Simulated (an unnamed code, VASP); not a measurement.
**GaSbH2 (GaSb wire along [110], 8 atoms a period, H-terminated) in two plane-wave programs**

Aim: how closely do two programs agree when they are given the same cell, functional and k mesh? The cell is taken from a series of runs on this material, whose earlier steps may have relaxed, scaled, displaced or heated it; both programs get it as it stands.

Calculated with the unnamed code; plane waves, with VASP 6.6.1 beside it; PBE and r2SCAN.

### Step 1. The structure

The cell holds 16 atoms: 4 Sb, 8 H and 4 Ga. Cell: a = 16.485 Å, b = 14.049 Å, c = 4.474 Å, α = 90.0°, β = 90.0°, γ = 90.0°. Vacuum lies along a and b. The structure's axis is c.

### Step 2. The unnamed code: single point, PBE

The unnamed code runs on its PAW soft_1 files.

A single point takes one fixed geometry, so differences don't come from the geometry; what else differs is listed under the comparison.

Contents of input.yaml:

```yaml
crystal:
  lattice:
    - [16.485, 0.0, 0.0]
    - [0.0, 14.049, 0.0]
    - [0.0, 0.0, 4.4737849024]
  atoms:
    - { symbol: Sb, position: [0.354755405, 0.499995414, 0.0] }
    - { symbol: H, position: [0.402188149, 0.755009619, 0.0] }
    - { symbol: Ga, position: [0.444519523, 0.655051245, 0.0] }
    - { symbol: Ga, position: [0.444519523, 0.344939583, 0.0] }
    - { symbol: Sb, position: [0.724452049, 0.499995414, 0.0] }
    - { symbol: H, position: [0.793338703, 0.591100376, 0.0] }
    - { symbol: H, position: [0.793338703, 0.408890452, 0.0] }
    - { symbol: H, position: [0.215839018, 0.598447954, 0.5] }
    - { symbol: H, position: [0.215839018, 0.401542874, 0.5] }
    - { symbol: Ga, position: [0.260373106, 0.499995414, 0.5] }
    - { symbol: Sb, position: [0.538201959, 0.651290159, 0.5] }
    - { symbol: Sb, position: [0.538201959, 0.348700669, 0.5] }
    - { symbol: H, position: [0.608021599, 0.742306399, 0.5] }
    - { symbol: H, position: [0.608021599, 0.257684429, 0.5] }
    - { symbol: Ga, position: [0.632423132, 0.499995414, 0.5] }
    - { symbol: H, position: [0.402188149, 0.244981209, 0.0] }
kpoints:
  mp_grid: { grid: [1, 1, 18] }
  band_path: { path: ["Γ", Z], npoints: 90 }
scf:
  occupations: { method: fermi_dirac, width: 0.05 }
hamiltonian:
  xc: pbe
  pseudopotentials: { kind: paw, paw: { folder: soft_1 } }
output:
  dos: { e_range: [-5, 4] }
  write_potential: true
  write_density: true
  volumetric_format: npy
```

Launch:

```
$ dft run input.yaml --threads 4 --pin off --max-ram 16384MiB --backend cpu --events-out ev --progress --plain --runs-dir out
```

Numbers of over 12 decimals in the logs are rounded to 6 here.

What it wrote:

```text
Engine: dft, aarch64-unknown-linux-gnu
Pseudopotentials: kind: paw
Pseudopotential: Sb, paw, valence charge 15, recommended cutoff 420 eV (normal), soft_1/Sb.paw
Pseudopotential: H, paw, valence charge 1, recommended cutoff 420 eV (normal), soft_1/H.paw
Pseudopotential: Ga, paw, valence charge 13, recommended cutoff 420 eV (normal), soft_1/Ga.paw
Functional definition: PBE
  parameter kappa = 0.804
  parameter beta = 0.066725
  exchange = pbe_x(kappa = kappa, mu = beta*pi^2/3)
  correlation = pbe_c(beta = beta)
Crystal: 16 atoms, lattice volume = 1036.119 Å³
Basis set: ecut = 420 eV, 20311 PW (Γ)
Bands: 76, of which v1, the nominal top of the filled ones, is band 60 counted from 1 (59 counted from 0)
Symmetry: 4 space group operations
Space group: Pmm2 (ITA 25), of the structure as read, at distance tolerance 1.0e-4 Å
k-points: 10 of 18
Non-local potential: Sb, projectors of the file, l = 0: 2, l = 1: 2, l = 2: 2, l = 3: 1
Non-local potential: H, projectors of the file, l = 0: 2, l = 1: 1
Non-local potential: Ga, projectors of the file, l = 0: 2, l = 1: 2, l = 2: 3, l = 3: 1
PAW form: soft (Blöchl's): semilocal exchange-correlation on the pseudo side does not see the compensation charge
PAW one-centre angular grid: Sb, 590 points (default); XC on 64 Gauss nodes
PAW one-centre angular grid: H, 110 points (default); XC on 64 Gauss nodes
PAW one-centre angular grid: Ga, 590 points (default); XC on 64 Gauss nodes
Initial density: superposition of atomic densities (neutral atoms: chi_scale 0, normalization atom)
Initial wavefunctions: pseudopotential atomic-orbital guess
Functional: x = pbe(κ = 0.804, μ = 0.219515), c = pbe(β = 0.066725)
SCF iter   1: F=—  HF=-41197.691104 eV  |F-HF|=—  |Δ(HF+E_count)|=         —  Δρ=2.84e-2  dr2=8.85e0  ethr=3.10e-3  ⟨swp⟩=8.2  Hψ=3621  notcnv=0  defer=5
preconditioner: auto → Resta (q_TF=auto, 1.905 Å⁻¹)  ε∞=1.6  [insulator: Δε(μ)=1.782 eV  Ē_g=13.268 eV  σ=0.050 eV  W_gap=1.00  n_scr=126 (ndim 8)  ℏωp=10.3 eV  f_vac=0.626  D(μ)=0.00/eV (n_scr^D=0)  ε∞_Penn≈1.6  vacuum switching on, ρ_ref=1.3e-2 e/Å³]
SCF iter   2: F=—  HF=-41195.482473 eV  |F-HF|=—  |Δ(HF+E_count)|=    2.21e0  Δρ=1.15e-2  dr2=1.72e0  ethr=3.10e-3  ⟨swp⟩=3.5  Hψ=1190  notcnv=0  defer=86
SCF iter   3: F=—  HF=-41195.192007 eV  |F-HF|=—  |Δ(HF+E_count)|=   2.90e-1  Δρ=4.80e-3  dr2=5.46e-1  ethr=1.43e-3  ⟨swp⟩=3.6  Hψ=1224  notcnv=0  defer=86
SCF iter   4: F=—  HF=-41195.086164 eV  |F-HF|=—  |Δ(HF+E_count)|=   1.06e-1  Δρ=1.13e-3  dr2=1.75e-2  ethr=4.55e-4  ⟨swp⟩=4.1  Hψ=1083  notcnv=0  defer=86
SCF iter   5: F=—  HF=-41195.087789 eV  |F-HF|=—  |Δ(HF+E_count)|=   1.62e-3  Δρ=6.47e-4  dr2=3.83e-3  ethr=1.46e-5  ⟨swp⟩=2.4  Hψ=1323  notcnv=0  defer=89
SCF iter   6: F=—  HF=-41195.087794 eV  |F-HF|=—  |Δ(HF+E_count)|=   5.45e-6  Δρ=2.13e-4  dr2=4.82e-4  ethr=3.19e-6  ⟨swp⟩=2.0  Hψ=1021  notcnv=0  defer=89
SCF iter   7: F=—  HF=-41195.087983 eV  |F-HF|=—  |Δ(HF+E_count)|=   1.89e-4  Δρ=7.00e-5  dr2=1.15e-4  ethr=4.02e-7  ⟨swp⟩=2.0  Hψ=912  notcnv=0  defer=89
SCF iter   8: F=—  HF=-41195.087980 eV  |F-HF|=—  |Δ(HF+E_count)|=   3.06e-6  Δρ=1.82e-5  dr2=4.87e-6  ethr=9.60e-8  ⟨swp⟩=2.0  Hψ=1068  notcnv=0  defer=89
SCF iter   9: F=—  HF=-41195.087997 eV  |F-HF|=—  |Δ(HF+E_count)|=   1.73e-5  Δρ=8.48e-6  dr2=6.77e-7  ethr=4.06e-9  ⟨swp⟩=2.0  Hψ=1137  notcnv=0  defer=87
SCF iter  10: F=—  HF=-41195.087999 eV  |F-HF|=—  |Δ(HF+E_count)|=   1.18e-6  Δρ=2.43e-6  dr2=1.33e-7  ethr=8.33e-11  ⟨swp⟩=16.1  Hψ=4087  notcnv=0
SCF iter  11: F=-41195.087999 eV  HF=-41195.087999 eV  |F-HF|=6.34e-9  |Δ(HF+E_count)|=   4.68e-8  Δρ=9.46e-7  dr2=1.36e-8  ethr=8.33e-11  ⟨swp⟩=3.8  Hψ=1967  notcnv=0
SCF 1 converged in 11 iterations: F = -41195.087999 eV  dr2 = 1.36e-8
  greatest PAW one-centre occupation: 0.995 electrons in one spin orbital (limit 2), on the Sb atom at site 4 (counted from 0), in its partial waves of l = 2
NSCF: frozen V_eff on 91 k-points
WARN: The output density's exchange-correlation potential varies sharply where the density is thin. Do not read a vacuum level from v_tot or v_xc, or from such a field of the output density. On a cell that repeats whose density bears no net charge and no dipole along the vacuum's axis use v_es (v_loc + v_h of the components); under efield.dipole_correction with no amplitude use v_es + v_field, which holds any externa [...]
SCF converged after 11 iterations
Free energy (F): -41195.087999 eV
Harris-Foulkes:  -41195.087999 eV  (|F-HF|=6.34e-9)
Internal energy: -41195.087987 eV  (E = F + TS)
E sigma→0 (E₀):  -41195.087993 eV
Entropy (-TS):   -0.000011 eV (-0.001 meV/atom)
Fermi energy:    -1.481254 eV
--- Per-component energies (eV) ---
  E_band       = -2134.469034
  E_kinetic    = 1197.961677
  E_local      = -48612.456022  (includes V_loc(G=0)·N_el)
  E_nonlocal   = 1195.951989
  E_hartree    = 23912.676460
  E_xc         = -710.418939
  E_vxc        = -666.407905  (∫ρ·V_xc dr)
  E_paw        = -26152.724734  (= ΣΔE_a)
  E_vpaw       = -3074.869177  (= ΣTr[D̂ρ^β])
  E_aug_tail   = -0.007585  (compensation charges beyond the density's cutoff)
  E_ewald      = 7973.929167
  E_smearing   = -0.000011  (= −TS)
  E_closure    = 0.000000  (closes the sum)
  Σ components = -41195.087999   (vs F -41195.087999, Δ=0.00e0)
--- Band table (eV; the first three rows and the last of 10) ---
  k-point 0: bands = [... 56 lower, -3.0377, -2.8628, -2.8224, -1.9557, -1.0134, -0.2733, -0.1087, 0.4537, ... 12 higher]
  k-point 1: bands = [... 56 lower, -3.2148, -2.9432, -2.7660, -2.0633, -0.8552, -0.1245, 0.0391, 0.5822, ... 12 higher]
  k-point 2: bands = [... 56 lower, -3.3463, -3.0648, -2.7977, -2.2685, -0.4733, 0.1890, 0.4094, 0.7173, ... 12 higher]
  k-point 9: bands = [... 56 lower, -3.8691, -3.4573, -3.3059, -3.2487, 0.0188, 0.2737, 0.3347, 0.7540, ... 12 higher]
```

Elapsed: 2.5 min, on 4 threads of Arm Neoverse V1, shared host; peak memory 4.1 GiB.

Reading the cycles: dr2 is the Hartree energy of the density residual (eV), the measure of convergence; HF is the Harris–Foulkes estimate of the energy, which meets the free energy F at convergence.

### Step 3. VASP: single point, PBE

The same cell, functional, mesh and smearing now go to VASP, with its own data sets.

Lines of VASP's logs that name or quote its potential files are left out.

Contents of INCAR:

```
SYSTEM = GaSbH2
PREC = Accurate
ENCUT = 400
EDIFF = 1E-06
NELM = 120
ISMEAR = -1
SIGMA = 0.05
LREAL = .FALSE.
ALGO = Normal
GGA = PE
NBANDS = 56
LORBIT = 11
LWAVE = .FALSE.
LCHARG = .FALSE.
ISIF = 2
LASPH = .TRUE.
GGA_COMPAT = .FALSE.
EFERMI = MIDGAP
KPAR = 4
```

Contents of POSCAR:

```
GaSbH2
1.0
   16.4850000000      0.0000000000      0.0000000000
    0.0000000000     14.0490000000      0.0000000000
    0.0000000000      0.0000000000      4.4737849024
Sb H Ga
4 8 4
Direct
    0.3547554050      0.4999954140      0.0000000000
    0.7244520490      0.4999954140      0.0000000000
    0.5382019590      0.6512901590      0.5000000000
    0.5382019590      0.3487006690      0.5000000000
    0.4021881490      0.7550096190      0.0000000000
    0.7933387030      0.5911003760      0.0000000000
    0.7933387030      0.4088904520      0.0000000000
    0.2158390180      0.5984479540      0.5000000000
    0.2158390180      0.4015428740      0.5000000000
    0.6080215990      0.7423063990      0.5000000000
    0.6080215990      0.2576844290      0.5000000000
    0.4021881490      0.2449812090      0.0000000000
    0.4445195230      0.6550512450      0.0000000000
    0.4445195230      0.3449395830      0.0000000000
    0.2603731060      0.4999954140      0.5000000000
    0.6324231320      0.4999954140      0.5000000000
```

Contents of KPOINTS:

```
Automatic mesh
0
Gamma
1 1 18
0 0 0
```

The projector-augmented-wave data sets are Sb, H and Ga_d (PBE family, release 64).

Launch:

```
$ mpirun -np 4 vasp_std
```

What it wrote:

```text
[banner, memory and clock lines left out]
running    4 mpi-ranks, on    1 nodes
 distrk:  each k-point on    1 cores,    4 groups
 distr:  one band on    1 cores,    1 groups

 POSCAR found type information on POSCAR SbH Ga
 POSCAR found :  3 types and      16 ions
 LDA part: xc-table for (Slater+PW92), standard interpolation
 POSCAR, INCAR and KPOINTS ok, starting setup
 FFT: planning ... GRIDC
 FFT: planning ... GRID_SOFT
 FFT: planning ... GRID
 WAVECAR not read
 entering main loop
       N       E                     dE             d eps       ncg     rms          rms(c)
DAV:   1     0.416460423239E+03    0.41646E+03   -0.27424E+04  1360   0.938E+02
DAV:   2    -0.102314505324E+02   -0.42669E+03   -0.41232E+03  1512   0.230E+02
DAV:   3    -0.535132008482E+02   -0.43282E+02   -0.42952E+02  1320   0.812E+01
DAV:   4    -0.556018783518E+02   -0.20887E+01   -0.20853E+01  1536   0.207E+01
DAV:   5    -0.556562721852E+02   -0.54394E-01   -0.54388E-01  1608   0.317E+00    0.107E+01
DAV:   6    -0.535898780077E+02    0.20664E+01   -0.92916E-01  1584   0.103E+01    0.630E+00
DAV:   7    -0.528838050347E+02    0.70607E+00   -0.37556E+00  1360   0.792E+00    0.145E+00
DAV:   8    -0.528809548111E+02    0.28502E-02   -0.95524E-01  1368   0.577E+00    0.681E-01
DAV:   9    -0.528708248041E+02    0.10130E-01   -0.97557E-02  1416   0.192E+00    0.459E-01
DAV:  10    -0.528668703007E+02    0.39545E-02   -0.18718E-02  1752   0.592E-01    0.324E-01
DAV:  11    -0.528629211920E+02    0.39491E-02   -0.83162E-03  1376   0.407E-01    0.225E-01
DAV:  12    -0.528631438665E+02   -0.22267E-03   -0.22597E-03  1416   0.181E-01    0.141E-01
DAV:  13    -0.528637420708E+02   -0.59820E-03   -0.99256E-04  1344   0.152E-01    0.663E-02
DAV:  14    -0.528641869157E+02   -0.44484E-03   -0.95876E-04  1280   0.111E-01    0.535E-02
[...]
DAV:  18    -0.528658935178E+02   -0.19590E-03   -0.21641E-05  1176   0.135E-02    0.560E-03
DAV:  19    -0.528659510126E+02   -0.57495E-04   -0.84798E-06  1272   0.102E-02    0.506E-03
DAV:  20    -0.528659943759E+02   -0.43363E-04   -0.18837E-06  1048   0.620E-03    0.382E-03
DAV:  21    -0.528660522881E+02   -0.57912E-04   -0.31538E-06  1040   0.453E-03    0.161E-03
DAV:  22    -0.528660644782E+02   -0.12190E-04   -0.43343E-07   968   0.275E-03    0.154E-03
DAV:  23    -0.528660749256E+02   -0.10447E-04   -0.85362E-07   936   0.208E-03    0.872E-04
DAV:  24    -0.528660759646E+02   -0.10390E-05   -0.11530E-07   936   0.155E-03    0.572E-04
DAV:  25    -0.528660767797E+02   -0.81509E-06   -0.15737E-07   816   0.128E-03
   1 F= -.52866077E+02 E0= -.52866071E+02  d E =-.115826E-04
```

From OUTCAR (step 3):

```text
ion  position               nearest neighbor table
   1  0.355  0.500  0.000-  14 2.63  13 2.63  15 2.72  15 2.72
   2  0.724  0.500  0.000-   7 1.71   6 1.71  16 2.70  16 2.70
   3  0.538  0.651  0.500-  10 1.72  16 2.63  13 2.72  13 2.72
   4  0.538  0.349  0.500-  11 1.72  16 2.63  14 2.72  14 2.72
   5  0.402  0.755  0.000-  13 1.57
   6  0.793  0.591  0.000-   2 1.71
   7  0.793  0.409  0.000-   2 1.71
   8  0.216  0.598  0.500-  15 1.57
   9  0.216  0.402  0.500-  15 1.57
  10  0.608  0.742  0.500-   3 1.72
  11  0.608  0.258  0.500-   4 1.72
  12  0.402  0.245  0.000-  14 1.57
  13  0.445  0.655  0.000-   5 1.57   1 2.63   3 2.72   3 2.72
  14  0.445  0.345  0.000-  12 1.57   1 2.63   4 2.72   4 2.72
  15  0.260  0.500  0.500-   9 1.57   8 1.57   1 2.72   1 2.72
  16  0.632  0.500  0.500-   4 2.63   3 2.63   2 2.70   2 2.70

  LATTYP: Found a simple orthorhombic cell.
 ALAT       =     4.4737849024
 B/A-ratio  =     3.1402940254
 C/A-ratio  =     3.6847994170

 Subroutine GETGRP returns: Found  4 space group operations
 (whereof  2 operations were pure point group operations)

The static configuration has the point symmetry C_1h.
 The point group associated with its full space group is C_2v.

 Found     10 irreducible k-points:

   k-points           NKPTS =     10   k-points in BZ     NKDIM =     10   number of bands    NBANDS=     56

   dimension x,y,z NGX =   108 NGY =   96 NGZ =   30
   dimension x,y,z NGXF=   216 NGYF=  192 NGZF=   60

   ENCUT  =  400.0 eV  29.40 Ry    5.42 a.u.  26.88 22.91  7.30*2*pi/ulx,y,z

   NELECT =      80.0000    total number of electrons

 k-points in reciprocal lattice and weights: Automatic mesh
   0.00000000  0.00000000  0.00000000       0.056
   0.00000000  0.00000000  0.05555556       0.111
   0.00000000  0.00000000  0.11111111       0.111
   0.00000000  0.00000000  0.16666667       0.111
   0.00000000  0.00000000  0.22222222       0.111
   0.00000000  0.00000000  0.27777778       0.111
   0.00000000  0.00000000  0.33333333       0.111
   0.00000000  0.00000000  0.38888889       0.111
   0.00000000  0.00000000  0.44444444       0.111
   0.00000000  0.00000000  0.50000000       0.056

 average (electrostatic) potential at core
       1 -94.1680       2 -95.8821       3 -95.0105       4 -95.0105       5 -38.2740
       6 -40.4903       7 -40.4903       8 -37.5872       9 -37.5872      10 -39.7529
      11 -39.7529      12 -38.2740      13 -72.4876      14 -72.4876      15 -71.6507
      16 -73.3605

 E-fermi :  -2.1465

 k-point     1 :       0.0000    0.0000    0.0000
  band No.  band energies     occupation
    ...
     36      -3.8853      2.00000
     37      -3.7035      2.00000
     38      -3.5278      2.00000
     39      -3.4847      2.00000
     40      -2.6188      1.99984
     41      -1.6805      0.00018
     42      -0.9427      0.00000
     43      -0.7780      0.00000
     44      -0.2189      0.00000
     45       0.0049      0.00000
    ...

 k-point     2 :       0.0000    0.0000    0.0556
  band No.  band energies     occupation
    ...
     36      -3.9183      2.00000
     37      -3.8807      2.00000
     38      -3.6091      2.00000
     39      -3.4284      2.00000
     40      -2.7273      1.99998
     41      -1.5225      0.00001
     42      -0.7941      0.00000
     43      -0.6305      0.00000
     44      -0.0913      0.00000
     45       0.0086      0.00000
    ...

 k-point     3 :       0.0000    0.0000    0.1111
  band No.  band energies     occupation
    ...
     36      -4.1482      2.00000
     37      -4.0161      2.00000
     38      -3.7321      2.00000
     39      -3.4597      2.00000
     40      -2.9343      2.00000
     41      -1.1413      0.00000
     42      -0.4819      0.00000
     43      -0.2617      0.00000
     44       0.0466      0.00000
     45       0.1019      0.00000
    ...

  Total       -0.4959615     -0.1293756     -0.6215163      0.0000000      0.0000000      0.0000000
  in kB       -0.7669183     -0.2000568     -0.9610670      0.0000000      0.0000000      0.0000000
  external PRESSURE =      -0.6426807 kB  Pullay stress =       0.0000000 kB

  energy-cutoff  :      400.00
  volume of cell :     1036.12
      direct lattice vectors                 reciprocal lattice vectors
    16.485000000  0.000000000  0.000000000     0.060661207  0.000000000  0.000000000
     0.000000000 14.049000000  0.000000000     0.000000000  0.071179443  0.000000000
     0.000000000  0.000000000  4.473784902     0.000000000  0.000000000  0.223524381

 POSITION                                       TOTAL-FORCE (eV/Angst)
 -----------------------------------------------------------------------------------
      5.84814      7.02444      0.00000        -0.016780      0.000000      0.000000
     11.94259      7.02444      0.00000        -0.148744      0.000000      0.000000
      8.87226      9.14998      2.23689        -0.047141     -0.060674      0.000000
      8.87226      4.89890      2.23689        -0.047141      0.060674      0.000000
      6.63007     10.60713      0.00000         0.002085     -0.015666      0.000000
     13.07819      8.30437      0.00000         0.071968      0.076666      0.000000
     13.07819      5.74450      0.00000         0.071968     -0.076666      0.000000
      3.55811      8.40760      2.23689         0.006360     -0.009670      0.000000
      3.55811      5.64128      2.23689         0.006360      0.009670      0.000000
     10.02324     10.42866      2.23689         0.055822      0.092886      0.000000
     10.02324      3.62021      2.23689         0.055822     -0.092886      0.000000
      6.63007      3.44174      0.00000         0.002085      0.015666      0.000000
      7.32790      9.20281      0.00000         0.012793      0.010639      0.000000
      7.32790      4.84606      0.00000         0.012793     -0.010639      0.000000
      4.29225      7.02444      2.23689        -0.024407      0.000000      0.000000
     10.42550      7.02444      2.23689        -0.013842      0.000000      0.000000
 -----------------------------------------------------------------------------------
    total drift:                               -0.001482     -0.000003      0.000012

  FREE ENERGIE OF THE ION-ELECTRON SYSTEM (eV)
  ---------------------------------------------------
  free  energy   TOTEN  =       -52.8660767797 eV

  energy  without entropy=      -52.8660651971  energy(sigma->0) =      -52.86607099

 total charge
# of ion       s       p       d       tot
------------------------------------------
    1        1.120   1.341   0.023   2.483
    2        1.111   1.356   0.046   2.513
    3        1.121   1.342   0.034   2.497
    4        1.121   1.342   0.034   2.497
    5        0.528   0.009   0.000   0.537
    6        0.515   0.010   0.000   0.525
    7        0.515   0.010   0.000   0.525
    8        0.534   0.009   0.000   0.543
    9        0.534   0.009   0.000   0.543
   10        0.514   0.010   0.000   0.525
   11        0.514   0.010   0.000   0.525
   12        0.528   0.009   0.000   0.537
   13        0.896   0.804   9.968  11.668
   14        0.896   0.804   9.968  11.668
   15        0.886   0.870   9.978  11.734
   16        0.903   0.762   9.957  11.622
--------------------------------------------------
tot         12.235   8.700  40.008  60.943

[... 3 further parts left out ...]
```

### Step 4. Side by side

Known differences besides the potentials themselves: the data sets hold 120 valence electrons in the unnamed code (on its PAW soft_1 files) and 80 in VASP; the cutoff is 420 eV in the unnamed code and 400 eV in VASP. Total energies have different zeros and are not compared.

The two programs side by side:

| quantity | unnamed code | VASP | difference |
| --- | --- | --- | --- |
| gap on the k mesh (eV) | 0.942 | 0.938 | +0.004 |

A gap on the mesh is an upper bound, since the band edges may lie between its points.

(Part 1 of 2 ends here.)

[Lines on the potential files, build, host, timing and source positions are cut from VASP's logs without a mark.]

[Logs are printed without paths, hosts, clocks, repeated set-up lines and the standing remarks that a program may print on its own settings, such as how far it seeks lower states.]

[Hosts, paths, dates, database ids (printed as entryN), source tags and the programs' standing remarks are cut or masked in the printed files.]

[VASP runs that did not converge can be left out without a line of their own.]
